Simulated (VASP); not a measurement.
# TaBiO3 (Pm-3m) in VASP: a series of runs

The runs below take TaBiO3 through single point, relaxation of cell and atoms, with PBEsol.

Everything below comes from runs of VASP 6.6.1. Logs are shortened: lines on timing, memory, paths and dates and some standing lists are left out, and cuts for length are marked.

**1. The structure**

It takes space group Pm-3m (No. 221, cubic). Conventional cell: a = 4.048 Å, b = 4.048 Å, c = 4.048 Å, α = 90.00°, β = 90.00°, γ = 90.00°. Bi (site symmetry m-3m) has 12 O at 2.86 Å as nearest neighbours. Ta (site symmetry m-3m) has 6 O at 2.02 Å as nearest neighbours. Around O (site symmetry 4/mmm) lie 2 Ta at 2.02 Å.

The cell was built by a generator and needn't be a form met in nature.

**2. Single point, PBEsol**

Contents of INCAR:

```
ALGO = Normal ; EDIFF = 1E-6
ENCUT = 520 ; GGA = PS
ISIF = 2 ; ISMEAR = -1
LASPH = True ; LCHARG = True
LELF = True ; LREAL = False
LVHAR = True ; LWAVE = False
NBANDS = 30 ; NELM = 100
PREC = Accurate ; SIGMA = 0.02
```

Contents of KPOINTS:

```
k-points
0
Gamma
  6 6 6
```

Contents of POSCAR:

```
TaBiO3
1.0
    4.0483157058      0.0000000000      0.0000000000
    0.0000000000      4.0483157058      0.0000000000
    0.0000000000      0.0000000000      4.0483157058
Bi Ta O
1 1 3
Direct
    0.0000000000      0.0000000000      0.0000000000
    0.5000000000      0.5000000000      0.5000000000
    0.5000000000      0.5000000000      0.0000000000
    0.5000000000      0.0000000000      0.5000000000
    0.0000000000      0.5000000000      0.5000000000
```

Potentials or basis: VASP PAW PBE potentials, release 64 (Bi_d, Ta_pv, O).

Run with:

```
$ cat potpaw_PBE.64/Bi_d/POTCAR potpaw_PBE.64/Ta_pv/POTCAR potpaw_PBE.64/O/POTCAR > POTCAR
$ mpirun -np 1 vasp_std > vasp.out
```

OUTCAR:

```text
EDIFF = 1E-6
   ENCUT = 520
   GGA = PS
   ISIF = 2
   ISMEAR = -1
   LASPH = True
   LREAL = False
   NELM = 100
   PREC = Accurate

 ion  position               nearest neighbor table
   1  0.000  0.000  0.000-   3 2.86   4 2.86   5 2.86   4 2.86   5 2.86   3 2.86   5 2.86   5 2.86
                             3 2.86   4 2.86   4 2.86   3 2.86   2 3.51   2 3.51   2 3.51   2 3.51
   2  0.500  0.500  0.500-   3 2.02   4 2.02   5 2.02   3 2.02   4 2.02   5 2.02   1 3.51   1 3.51
                             1 3.51   1 3.51   1 3.51   1 3.51   1 3.51   1 3.51
   3  0.500  0.500  0.000-   2 2.02   2 2.02   1 2.86   1 2.86   1 2.86   1 2.86
   4  0.500  0.000  0.500-   2 2.02   2 2.02   1 2.86   1 2.86   1 2.86   1 2.86
   5  0.000  0.500  0.500-   2 2.02   2 2.02   1 2.86   1 2.86   1 2.86   1 2.86

  LATTYP: Found a simple cubic cell.
 ALAT       =     4.0483157058

  Lattice vectors:

 A1 = (   4.0483157058,   0.0000000000,   0.0000000000)
 A2 = (   0.0000000000,   4.0483157058,   0.0000000000)
 A3 = (   0.0000000000,   0.0000000000,   4.0483157058)

Analysis of symmetry for initial positions (statically):
=====================================================================
 Subroutine PRICEL returns:
 Original cell was already a primitive cell.

 Routine SETGRP: Setting up the symmetry group for a
 simple cubic supercell.

 Subroutine GETGRP returns: Found 48 space group operations
 (whereof 48 operations were pure point group operations)
 out of a pool of 48 trial point group operations.

The static configuration has the point symmetry O_h .

Analysis of symmetry for dynamics (positions and initial velocities):
=====================================================================
 Subroutine PRICEL returns:
 Original cell was already a primitive cell.

 Routine SETGRP: Setting up the symmetry group for a
 simple cubic supercell.

 Subroutine GETGRP returns: Found 48 space group operations
 (whereof 48 operations were pure point group operations)
 out of a pool of 48 trial point group operations.

The dynamic configuration has the point symmetry O_h .

 Subroutine INISYM returns: Found 48 space group operations
 (whereof 48 operations are pure point group operations),
 and found     1 'primitive' translations

----------------------------------------------------------------------------------------

                                     Primitive cell

[... 91 lines left out ...]
   EDIFF  = 0.1E-05   stopping-criterion for ELM
   LREAL  =      F    real-space projection
   EDIFFG = 0.1E-04   stopping-criterion for IOM
   NSW    =      0    number of steps for IOM
   IBRION =     -1    ionic relax: 0-MD 1-quasi-New 2-CG
   NFREE  =      0    steps in history (QN), initial steepest desc. (CG)
   ISIF   =      2    stress and relaxation
   ISYM   =      2    0-nonsym 1-usesym 2-fastsym
   POTIM  = 0.5000    time-step for ionic-motion
   TEBEG  =    0.0;   TEEND  =   0.0 temperature during run
   PSTRESS=    0.0 pullay stress
   NELECT =      44.0000    total number of electrons
   NUPDOWN=      -1.0000    fix difference up-down
   EMIN   =  10.00;   EMAX   =-10.00  energy-range for DOS
   EFERMI =   0.00;   METHOD = LEGACY
   ISMEAR =    -1;   SIGMA  =   0.02  broadening in eV -4-tet -1-fermi 0-gaus
   EFERMI_NEDOS =   21; number of points for ismear=-14 and -15
   IALGO  =     38    algorithm
   IMIX   =      4    mixing-type and parameters
     AMIX     =   0.40;   BMIX     =  1.00
     AMIX_MAG =   1.60;   BMIX_MAG =  1.00
  volume/ion in A,a.u.               =      13.27        89.55
  Fermi-wavevector in a.u.,A,eV,Ry     =   1.427638  2.697844 27.730707  2.038149
  Thomas-Fermi vector in A             =   2.547786
   LORBIT       =      0    0 simple, 1 ext, 2 COOP (PROOUT), +10 PAW based schemes
   GGA     = PS    functional components
   LHFCALC =     F    Hartree Fock is set to
   AEXX    =    0.0000 exact exchange contribution
   IVDW    =     0    specifies the selected vdW correction
   LEPSILON=     F    determine dielectric tensor
   LRPA    =     F    only Hartree local field effects (RPA)
 non-spin polarized calculation
  energy-cutoff  :      520.00
  volume of cell :       66.35
 maximum number of plane-waves:      1804
   NGX = 15   NGY = 15   NGZ = 15

 number of electron      43.9999983 magnetization

 Free energy of the ion-electron system (eV)
  ---------------------------------------------------
  ext. energy  EPLUGINS =         0.00000000
  ---------------------------------------------------
  free energy    TOTEN  =       -41.38081333 eV

  energy without entropy =      -41.37018903  energy(sigma->0) =      -41.37550118

 E-fermi :   8.1116     XC(G=0): -11.8946

 val. band max:        8.1046792450   @ k =   0.3333   0.1667   0.0000
 cond. band min:       8.1191033128   @ k =   0.5000   0.5000   0.0000
 fundamental gap:      0.0144240678
 Fermi energy:         8.1115576873

 k-point     1 :       0.0000    0.0000    0.0000
  band No.  band energies     occupation
      1     -28.3648      2.00000
      2     -28.3648      2.00000
      3     -28.3648      2.00000
      4     -16.1440      2.00000
      5     -16.1440      2.00000
      6     -16.1013      2.00000
[... 649 lines left out ...]
     29      15.0280      0.00000
     30      15.0280      0.00000

------------------------ aborting loop because EDIFF is reached ----------------------------------------

  FORCE on cell =-STRESS in cart. coord.  units (eV):
  Direction    XX          YY          ZZ          XY          YZ          ZX
  --------------------------------------------------------------------------------------
  -------------------------------------------------------------------------------------
  Total        0.1507658      0.1507658      0.1507658      0.0000000      0.0000000      0.0000000
  in kB        3.6407454      3.6407454      3.6407454      0.0000000      0.0000000      0.0000000
  external PRESSURE =       3.6407454 kB  Pullay stress =       0.0000000 kB

 VOLUME and BASIS-vectors are now :
 -----------------------------------------------------------------------------
  energy-cutoff  :      520.00
  volume of cell :       66.35
      direct lattice vectors                 reciprocal lattice vectors
     4.048315706  0.000000000  0.000000000     0.247016308  0.000000000  0.000000000
     0.000000000  4.048315706  0.000000000     0.000000000  0.247016308  0.000000000
     0.000000000  0.000000000  4.048315706     0.000000000  0.000000000  0.247016308

 POSITION                                       TOTAL-FORCE (eV/Angst)
 -----------------------------------------------------------------------------------
      0.00000      0.00000      0.00000         0.000000      0.000000      0.000000
      2.02416      2.02416      2.02416         0.000000      0.000000      0.000000
      2.02416      2.02416      0.00000         0.000000      0.000000      0.000000
      2.02416      0.00000      2.02416         0.000000      0.000000      0.000000
      0.00000      2.02416      2.02416         0.000000      0.000000      0.000000
 -----------------------------------------------------------------------------------
    total drift:                                0.000000      0.000000     -0.000000

  FREE ENERGIE OF THE ION-ELECTRON SYSTEM (eV)
  ---------------------------------------------------
  free  energy   TOTEN  =       -41.3808133298 eV

  energy  without entropy=      -41.3701890273  energy(sigma->0) =      -41.37550118
```

OSZICAR:

```text
N       E                     dE             d eps       ncg     rms          rms(c)
DAV:   1     0.481824198290E+03    0.48182E+03   -0.23362E+04  1206   0.171E+03
DAV:   2     0.234481853533E+01   -0.47948E+03   -0.45865E+03  1298   0.485E+02
DAV:   3    -0.463153599988E+02   -0.48660E+02   -0.47155E+02  1418   0.152E+02
DAV:   4    -0.480859547867E+02   -0.17706E+01   -0.17590E+01  1426   0.296E+01
DAV:   5    -0.481344024847E+02   -0.48448E-01   -0.48429E-01  1640   0.505E+00    0.308E+01
DAV:   6    -0.421269612242E+02    0.60074E+01   -0.29721E+01  1408   0.479E+01    0.114E+01
DAV:   7    -0.415287301734E+02    0.59823E+00   -0.51682E+00  1342   0.135E+01    0.108E+01
DAV:   8    -0.414414353686E+02    0.87295E-01   -0.35981E-01  1374   0.463E+00    0.438E+00
DAV:   9    -0.413901159186E+02    0.51319E-01   -0.13609E-01  1406   0.268E+00    0.151E+00
DAV:  10    -0.413827168865E+02    0.73990E-02   -0.27183E-02  1392   0.113E+00    0.315E-01
DAV:  11    -0.413822020777E+02    0.51481E-03   -0.62115E-03  1406   0.563E-01    0.269E-01
DAV:  12    -0.413808261393E+02    0.13759E-02   -0.11786E-03  1400   0.282E-01    0.218E-02
DAV:  13    -0.413808164821E+02    0.96572E-05   -0.73664E-05  1440   0.839E-02    0.247E-02
DAV:  14    -0.413808133399E+02    0.31422E-05   -0.94887E-06  1548   0.208E-02    0.322E-03
DAV:  15    -0.413808133298E+02    0.10180E-07   -0.75057E-07   866   0.621E-03
   1 F= -.41380813E+02 E0= -.41375501E+02  d E =-.106243E-01
```

Run time: 17 s. Hardware: 1 thread of Intel Xeon 6975P-C (Granite Rapids), shared host; peak memory 0.19 GiB.

Results:

```yaml
Free_energy: -41.3808 eV
Pressure: 0.4 GPa
Band_gap_on_the_k_mesh: none (metal or under the smearing width)
```

Levels at points of the mesh, in eV from the Fermi level:
```csv
k point,band 20,band 21,band 22,band 23,band 24,band 25
"(0.00, 0.00, 0.00)",-4.30,-4.30,-0.72,-0.72,-0.72,2.37
"(0.50, 0.00, 0.00)",-4.27,-3.98,-1.72,-0.66,1.09,1.09
"(0.50, 0.50, 0.00)",-5.02,-3.60,0.01,0.55,0.55,1.89
"(0.50, 0.50, 0.50)",-3.62,-3.62,1.53,1.53,1.53,3.37
```

Caveat: the PAW data sets were made with another functional, which shifts forces and pressure a little; spin-orbit coupling is left out, which moves the levels of the heavy elements.

**3. Relaxation of cell and atoms, PBEsol**

This run uses another cell than the first one, of 17.10 Å³/atom, 1.289 times its volume.

Contents of INCAR:

```
PREC = Accurate
ENCUT = 600
EDIFF = 1E-6
ISMEAR = -1
SIGMA = 0.02
LREAL = False
LASPH = True
NELM = 100
ALGO = Normal
ISIF = 3
LWAVE = False
LCHARG = False
GGA = PS
IBRION = 2
NSW = 100
EDIFFG = -0.01
```

Contents of KPOINTS:

```
regular mesh
0
Gamma
  6 6 6
```

POSCAR, as its differences from that of step 2:

```diff
@@ -2,5 +2,5 @@
 1.0
-    4.0483157058      0.0000000000      0.0000000000
-    0.0000000000      4.0483157058      0.0000000000
-    0.0000000000      0.0000000000      4.0483157058
+    4.4055000000      0.0000000000      0.0000000000
+    0.0000000000      4.4055000000      0.0000000000
+    0.0000000000      0.0000000000      4.4055000000
 Bi Ta O
```

Potentials or basis: VASP PAW PBE potentials, release 64 (Bi_d, Ta_pv, O).

Run with:

```
$ cat potpaw_PBE.64/Bi_d/POTCAR potpaw_PBE.64/Ta_pv/POTCAR potpaw_PBE.64/O/POTCAR > POTCAR
$ mpirun -np 1 vasp_std > vasp.out
```

OUTCAR:

```text
PREC = Accurate
   ENCUT = 600
   EDIFF = 1E-6
   ISMEAR = -1
   LREAL = False
   LASPH = True
   NELM = 100
   ISIF = 3
   GGA = PS
   IBRION = 2
   NSW = 100
   EDIFFG = -0.01

 ion  position               nearest neighbor table
   1  0.000  0.000  0.000-
   2  0.500  0.500  0.500-   3 2.20   4 2.20   5 2.20   3 2.20   4 2.20   5 2.20
   3  0.500  0.500  0.000-   2 2.20   2 2.20
   4  0.500  0.000  0.500-   2 2.20   2 2.20
   5  0.000  0.500  0.500-   2 2.20   2 2.20

  LATTYP: Found a simple cubic cell.
 ALAT       =     4.4055000000

  Lattice vectors:

 A1 = (   4.4055000000,   0.0000000000,   0.0000000000)
 A2 = (   0.0000000000,   4.4055000000,   0.0000000000)
 A3 = (   0.0000000000,   0.0000000000,   4.4055000000)

[... 167 lines left out ...]

 number of electron      43.9999975 magnetization

 Free energy of the ion-electron system (eV)
  ---------------------------------------------------
  ext. energy  EPLUGINS =         0.00000000
  ---------------------------------------------------
  free energy    TOTEN  =       -39.17812398 eV

  energy without entropy =      -39.16809369  energy(sigma->0) =      -39.17310883

 E-fermi :   5.0211     XC(G=0): -10.5987

 val. band max:        5.0044042179   @ k =   0.1667   0.0000   0.0000
 cond. band min:       5.0315149588   @ k =   0.3333   0.1667   0.0000
 fundamental gap:      0.0271107410
 Fermi energy:         5.0210628845
[... 1398 lines left out ...]
--------------------------------------- Ionic step        7  -------------------------------------------

 number of electron      43.9999999 magnetization

 Free energy of the ion-electron system (eV)
  ---------------------------------------------------
  ext. energy  EPLUGINS =         0.00000000
  ---------------------------------------------------
  free energy    TOTEN  =       -41.42206195 eV

  energy without entropy =      -41.41143224  energy(sigma->0) =      -41.41674709

 E-fermi :   8.0937     XC(G=0): -11.8876

 val. band max:        8.0869690973   @ k =   0.3333   0.1667   0.0000
 cond. band min:       8.1032995395   @ k =   0.5000   0.5000   0.0000
 fundamental gap:      0.0163304422
 Fermi energy:         8.0937490424
[... 610 lines left out ...]
  FREE ENERGIE OF THE ION-ELECTRON SYSTEM (eV)
  ---------------------------------------------------
  free  energy   TOTEN  =       -41.4220619492 eV

  energy  without entropy=      -41.4114322357  energy(sigma->0) =      -41.41674709

 reached required accuracy - stopping structural energy minimisation
```

Wall time 93 s (1 thread of Intel Xeon 6975P-C (Granite Rapids), shared host); peak memory 0.25 GiB.

What came out:

* Free energy: -41.4221 eV
* Relaxed volume: 13.29 Å³/atom
* Relaxed cell: a = 4.050 Å, b = 4.050 Å, c = 4.050 Å, α = 90.00°, β = 90.00°, γ = 90.00°
* Space group after relaxing (to 0.05 Å): Pm-3m (No. 221)
* Energy gained by relaxing: 448.8 meV/atom
* Ionic steps: 7
* Pressure after relaxing: 0.0 GPa
* Band gap on the k mesh: none (metal or under the smearing width)

Step by step:
```
step  energy change (eV)  largest force (eV/Å)  pressure (GPa)  volume (Å³)
   1              0.0000                0.0000          -29.81        85.50
   2              0.9947                0.0000           88.94        51.87
   3             -2.2365                0.0000           -2.67        67.31
   4             -2.2433                0.0000           -0.79        66.68
   5             -2.2439                0.0000            0.27        66.33
   6             -2.2438                0.0000           -0.30        66.53
   7             -2.2439                0.0000           -0.03        66.43
```

Final structure:
```xyz
5
Lattice="4.0500 0.0000 0.0000 0.0000 4.0500 0.0000 0.0000 0.0000 4.0500" Properties=species:S:1:pos:R:3 pbc="T T T"
Bi    0.0000    0.0000    0.0000
Ta    2.0250    2.0250    2.0250
O     2.0250    2.0250    4.0500
O     2.0250    0.0000    2.0250
O     0.0000    2.0250    2.0250
```

Caveat: the volume moved by over 15 % at a fixed basis, so the end points are rough; the PAW data sets were made with another functional, which shifts forces and pressure a little; spin-orbit coupling is left out, which moves the levels of the heavy elements.
